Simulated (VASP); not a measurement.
Calculation: PBEsol GGA, VASP's PBE PAW potentials (set 64) (plane waves; VASP 6.6.1).

The input files of a VASP run:

POSCAR:
```
CdF2
1
    0.0000000000     2.6950000000     2.6950000000
    2.6950000000     0.0000000000     2.6950000000
    2.6950000000     2.6950000000     0.0000000000
Cd F
1 2
Direct
  0.0000000000   0.0000000000   0.0000000000
  0.2500000000   0.2500000000   0.2500000000
  0.7500000000   0.7500000000   0.7500000000
```

### KPOINTS
```
Automatic mesh
0
Gamma
7 7 7
0 0 0
```

**INCAR**
```
ENCUT = 530   ! plane-wave cut-off (eV)
ISMEAR = 0   ! Gaussian
NSW = 60   ! most ionic steps
LWAVE = .FALSE.
ALGO = Normal
EDIFF = 1E-6   ! SCF stop (eV)
EDIFFG = -0.02   ! ionic stop
PREC = Accurate
IBRION = 2
GGA = PS   ! PBEsol
NELM = 100   ! most electronic steps
LREAL = .FALSE.
SIGMA = 0.05
LCHARG = .FALSE.
LMAXMIX = 4
ISIF = 3   ! ions, shape and volume
SYSTEM = CdF2
LASPH = .TRUE.   ! aspherical one-centre terms
```

POTCAR, in this order: Cd F (PBE.64 set). Program: vasp_std.

Q: What will the output report for the number of irreducible k-points (NKPTS), largest plane-wave count, number of space-group operations, FFT grid (NGX, NGY, NGZ)?

A: 
```json
{
 "number of irreducible k-points (NKPTS)": "20",
 "largest_plane_wave_count": "1096",
 "number_of_space_group_operations": "48",
 "FFT grid (NGX, NGY, NGZ)": "30 × 30 × 30"
}
```

The compound is CdF2 in the fluorite structure. This run relaxes it. Symmetry was kept, so distortions that lower it aren't found.
